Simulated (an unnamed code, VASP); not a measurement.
# Cross-check of MoSe2 between VASP and the unnamed code, part 2 of 2

Wanted: the spread between two codes on one cell, functional and k mesh. Of the first pair: The structure shown is the start of the unnamed-code relaxation below; VASP solves that cell, so the two are compared at the walk's first step.

VASP 6.6.1 and the unnamed code.

So far: The structure; the unnamed code: relaxation, PBE with D3(BJ); VASP: single point, PBE with D3(BJ), start cell, pair 1.

**3. VASP: single point, PBE with D3(BJ), start cell, pair 1 (continued)**

Level of this step: PBE with D3(BJ), no spin polarisation; plane waves and PAW (Se, Mo_sv) (VASP).

Numbers of over 12 decimals in the logs are rounded to 6 here.

OUTCAR, selected parts (step 3):

```text
ion  position               nearest neighbor table
   1  0.333  0.667  0.000-   5 2.51   5 2.51   5 2.51
   2  0.333  0.667  0.257-   5 2.51   5 2.51   5 2.51
   3  0.000  0.000  0.500-   6 2.51   6 2.51   6 2.51
   4  0.000  0.000  0.757-   6 2.51   6 2.51   6 2.51
   5  0.000  0.000  0.128-   2 2.51   1 2.51   2 2.51   2 2.51   1 2.51   1 2.51
   6  0.333  0.667  0.628-   4 2.51   3 2.51   4 2.51   4 2.51   3 2.51   3 2.51

  LATTYP: Found a hexagonal cell.
 ALAT       =     3.2350000000
 C/A-ratio  =     4.0185471406

 Subroutine GETGRP returns: Found 24 space group operations
 (whereof  6 operations were pure point group operations)

The static configuration has the point symmetry C_3v.
 The point group associated with its full space group is D_6h.

 Found     20 irreducible k-points:

   k-points           NKPTS =     20   k-points in BZ     NKDIM =     20   number of bands    NBANDS=     32

   dimension x,y,z NGX =    24 NGY =   24 NGZ =   90
   dimension x,y,z NGXF=    48 NGYF=   48 NGZF=  180

   ENCUT  =  400.0 eV  29.40 Ry    5.42 a.u.   5.28  5.28 21.20*2*pi/ulx,y,z

   NELECT =      52.0000    total number of electrons

 k-points in reciprocal lattice and weights: Automatic mesh
   0.00000000  0.00000000  0.00000000       0.008
   0.12500000  0.00000000  0.00000000       0.047
   0.25000000  0.00000000  0.00000000       0.047
   0.37500000  0.00000000  0.00000000       0.047
   0.50000000  0.00000000  0.00000000       0.023
   0.12500000  0.12500000  0.00000000       0.047
   0.25000000  0.12500000  0.00000000       0.094
   0.37500000  0.12500000  0.00000000       0.094
   0.25000000  0.25000000  0.00000000       0.047
[...]
0.25000000  0.25000000  0.50000000       0.047
   0.37500000  0.25000000  0.50000000       0.047

 average (electrostatic) potential at core
       1 -51.7641       2 -51.7641       3 -51.7641       4 -51.7641       5 -75.1045
       6 -75.1045

 E-fermi :   7.1424

 k-point     1 :       0.0000    0.0000    0.0000
  band No.  band energies     occupation
    ...
     22       5.3178      2.00000
     23       5.3178      2.00000
     24       5.4734      2.00000
     25       5.7737      2.00000
     26       6.6450      2.00000
     27       9.3981      0.00000
     28       9.3981      0.00000
     29       9.4637      0.00000
     30       9.4638      0.00000
     31       9.5796      0.00000
    ...

 k-point     2 :       0.1250    0.0000    0.0000
  band No.  band energies     occupation
    ...
     22       4.9717      2.00000
     23       5.2305      2.00000
     24       5.5300      2.00000
     25       6.0502      2.00000
     26       6.3193      2.00000
     27       8.7877      0.00000
     28       8.9383      0.00000
     29       9.0806      0.00000
     30       9.0892      0.00000
     31       9.2231      0.00000
    ...

 k-point     3 :       0.2500    0.0000    0.0000
  band No.  band energies     occupation
    ...
     22       5.0218      2.00000
     23       5.0943      2.00000
     24       5.3667      2.00000
     25       5.3691      2.00000
     26       5.5262      2.00000
     27       7.9211      0.00000
     28       8.6438      0.00000
     29       8.7613      0.00000
     30       8.8396      0.00000
     31       8.8826      0.00000
    ...

 Edisp (eV)   -2.88951

  Total       2.88584     2.88584     1.76059     0.00000     0.00000     0.00000
  in kB      39.24289    39.24288    23.94125     0.00000     0.00000     0.00000
  external pressure =       34.14 kB  Pullay stress =        0.00 kB

  energy-cutoff  :      400.00
  volume of cell :      117.82
      direct lattice vectors                 reciprocal lattice vectors
     3.235000000  0.000000000  0.000000000     0.309119011  0.178469956  0.000000000
    -1.617500000  2.801592000  0.000000000     0.000000000  0.356939911  0.000000000
     0.000000000  0.000000000 13.000000000     0.000000000  0.000000000  0.076923077

 POSITION                                       TOTAL-FORCE (eV/Angst)
 -----------------------------------------------------------------------------------
     -0.00000      1.86773      0.00000        -0.000000     -0.000000     -0.430345
     -0.00000      1.86773      3.34000         0.000000     -0.000000      0.430345
      0.00000      0.00000      6.50000         0.000000      0.000000     -0.430345
      0.00000      0.00000      9.84000         0.000000      0.000000      0.430345
      0.00000      0.00000      1.67000        -0.000000      0.000000      0.000000
     -0.00000      1.86773      8.17000         0.000000      0.000000      0.000000
 -----------------------------------------------------------------------------------
    total drift:                                0.000000     -0.000000      0.000094

  FREE ENERGIE OF THE ION-ELECTRON SYSTEM (eV)
  ---------------------------------------------------
  free  energy   TOTEN  =       -42.6225106171 eV

  energy  without entropy=      -42.6225106171  energy(sigma->0) =      -42.62251062

 total charge
# of ion       s       p       d       tot
------------------------------------------
    1        1.481   2.345   0.070   3.896
    2        1.481   2.345   0.070   3.896
    3        1.481   2.345   0.070   3.896
    4        1.481   2.345   0.070   3.896
    5        2.281   6.200   4.000  12.481
    6        2.281   6.200   4.000  12.481
--------------------------------------------------
tot         10.486  21.782   8.278  40.546

[... 3 further parts left out ...]
```

The run ends at a pressure of 3.41 GPa, with forces up to 0.43 eV/Å.

**4. Comparison**

Known differences besides the potentials themselves: fixed occupations in the unnamed code, narrow Gaussian smearing in VASP; the data sets hold 92 valence electrons in the unnamed code (on its default PAW (the set named soft_2) files) and 52 in VASP; the cutoff is 420 eV in the unnamed code and 400 eV in VASP. Total energies have different zeros and are not compared.

Forces (eV/Å; atoms numbered as in POSCAR):

| atom | unnamed code x, y, z | VASP x, y, z |
| --- | --- | --- |
| Se1 | 0.000, 0.000, -0.388 | 0.000, 0.000, -0.430 |
| Se2 | 0.000, 0.000, 0.388 | 0.000, 0.000, 0.430 |
| Se3 | 0.000, 0.000, -0.388 | 0.000, 0.000, -0.430 |
| Se4 | 0.000, 0.000, 0.388 | 0.000, 0.000, 0.430 |
| Mo5 | 0.000, 0.000, 0.000 | 0.000, 0.000, 0.000 |
| Mo6 | 0.000, 0.000, 0.000 | 0.000, 0.000, 0.000 |

The forces differ by 20 meV/Å r.m.s., which is 9.9 % of the r.m.s. force of 0.203 eV/Å (both taken over all components).

**5. The unnamed code: relaxation, PBE with D3(BJ)**

This run makes the geometry at which the two programs are then compared. The cell compared in this pair holds 115.97 Å³, against 117.82 Å³ for the pair before.

The structure compared here is the end of the unnamed-code relaxation.

This is the run of step 2 again, met here at its other cell.

**6. VASP: single point, PBE with D3(BJ), cell relaxed in part, pair 2**

The same cell, functional and mesh now go to VASP, with its own data sets.

File INCAR:

```
SYSTEM = MoSe2
PREC = Accurate
ENCUT = 500
EDIFF = 1E-06
NELM = 120
ISMEAR = 0
SIGMA = 0.01
LREAL = .FALSE.
ALGO = Normal
GGA = PE
IVDW = 12
NBANDS = 32
LASPH = .TRUE.
LORBIT = 11
LWAVE = .FALSE.
LCHARG = .FALSE.
ISIF = 2
GGA_COMPAT = .FALSE.
EFERMI = MIDGAP
KPAR = 2
```

File POSCAR:

```
MoSe2
1.0
    3.2350000000      0.0000000000      0.0000000000
   -1.6175000000      2.8015921812      0.0000000000
    0.0000000000      0.0000000000     12.7954853605
Se Mo
4 2
Direct
    0.3333333333      0.6666666667      0.9964450770
    0.3333333333      0.6666666667      0.2604779999
    0.0000000000      0.0000000000      0.4964450770
    0.0000000000      0.0000000000      0.7604779999
    0.0000000000      0.0000000000      0.1284615385
    0.3333333333      0.6666666667      0.6284615385
```

File KPOINTS:

```
Automatic mesh
0
Gamma
8 8 2
0 0 0
```

The projector-augmented-wave data sets are Se and Mo_sv (PBE family, release 64).

The run is started by

```
$ mpirun -np 2 vasp_std
```

The log of the run:

```text
[... set-up lines as in an earlier step ...]
 entering main loop
       N       E                     dE             d eps       ncg     rms          rms(c)
DAV:   1     0.429750032747E+03    0.42975E+03   -0.28354E+04  1440   0.148E+03
DAV:   2    -0.174490178801E+02   -0.44720E+03   -0.43658E+03  1576   0.372E+02
DAV:   3    -0.411419210742E+02   -0.23693E+02   -0.23474E+02  1648   0.737E+01
DAV:   4    -0.415687189665E+02   -0.42680E+00   -0.42532E+00  1528   0.971E+00
[...]
DAV:  12    -0.397163705939E+02    0.11127E-04   -0.22361E-04  1560   0.873E-02    0.174E-02
DAV:  13    -0.397163858186E+02   -0.15225E-04   -0.39088E-05  1536   0.327E-02    0.142E-02
DAV:  14    -0.397163861421E+02   -0.32341E-06   -0.97341E-06  1480   0.165E-02
   1 F= -.42652716E+02 E0= -.42652716E+02  d E =0.000000E+00
```

Hardware: 2 MPI ranks of Intel Xeon Platinum 8488C (Sapphire Rapids), shared host.

OUTCAR, selected parts (step 6):

```text
 Edisp (eV)   -2.93633

  Total       2.33908     2.33908     0.26968     0.00000     0.00000     0.00000
  in kB      32.31614    32.31614     3.72579     0.00000     0.00000     0.00000
  external pressure =       22.79 kB  Pullay stress =        0.00 kB

 POSITION                                       TOTAL-FORCE (eV/Angst)
 -----------------------------------------------------------------------------------
     -0.00000      1.86773     12.75000         0.000000     -0.000000     -0.038881
     -0.00000      1.86773      3.33294         0.000000      0.000000      0.038881
      0.00000      0.00000      6.35226        -0.000000      0.000000     -0.038881
      0.00000      0.00000      9.73069        -0.000000     -0.000000      0.038881
      0.00000      0.00000      1.64373        -0.000000     -0.000000     -0.000000
     -0.00000      1.86773      8.04147         0.000000      0.000000     -0.000000
 -----------------------------------------------------------------------------------
    total drift:                                0.000000     -0.000000      0.000001

  FREE ENERGIE OF THE ION-ELECTRON SYSTEM (eV)
  ---------------------------------------------------
  free  energy   TOTEN  =       -42.6527155825 eV

  energy  without entropy=      -42.6527155825  energy(sigma->0) =      -42.65271558

[... 1 part as in an earlier step ...]

[... 2 further parts left out ...]
[key lines of the parts left out:]
E-fermi :   7.3116
```

The run ends at a pressure of 2.28 GPa, with forces up to 0.039 eV/Å.

**7. Differences**

What differs besides the data sets and the points named for the pairs above, as far as they apply: the data sets hold 92 valence electrons in the unnamed code (on its default PAW (the set named soft_2) files) and 52 in VASP; the cutoff is 420 eV in the unnamed code and 500 eV in VASP; the unnamed code's pressure holds a Pulay correction, VASP's none. Total energies have different zeros and are not compared.

Compared:

| quantity | unnamed code | VASP | difference |
| --- | --- | --- | --- |
| pressure (GPa) | 2.00 | 2.28 | -0.28 |
| gap on the k mesh (eV) | 0.891 | 0.887 | +0.004 |

The largest component of a force difference here is 38 meV/Å. A gap on the mesh is an upper bound, since the band edges may lie between its points.

**8. Results**

| Item | Value |
| --- | --- |
| r.m.s. force difference (single point, PBE with D3(BJ), start cell, pair 1) | 9.9 % of the r.m.s. force |
| r.m.s. force difference (single point, PBE with D3(BJ), cell relaxed in part, pair 2) | 18 meV/Å |

The r.m.s. force difference is 9.9 % of the r.m.s. force (single point, PBE with D3(BJ), start cell, pair 1), beyond the 3 % picked in this series as the mark of a large difference. The data sets hold unlike numbers of valence electrons (92 in the unnamed code and 52 in VASP), so part of the differences may come from the potentials. What causes the difference of the single point, PBE with D3(BJ), start cell, pair 1 pair stays open here. What causes the difference of the single point, PBE with D3(BJ), cell relaxed in part, pair 2 pair stays open here. Such differences can come from data sets, numerical settings and the points named under the comparisons, not from the functional's error against experiment.

[Lines on the potential files, build, host, timing and source positions are cut from VASP's logs without a mark.]

[Logs are printed without paths, hosts, clocks, repeated set-up lines and the standing remarks that a program may print on its own settings, such as how far it seeks lower states.]

[Hosts, paths, dates, database ids (printed as entryN), source tags and the programs' standing remarks are cut or masked in the printed files.]

[VASP runs that did not converge can be left out without a line of their own.]
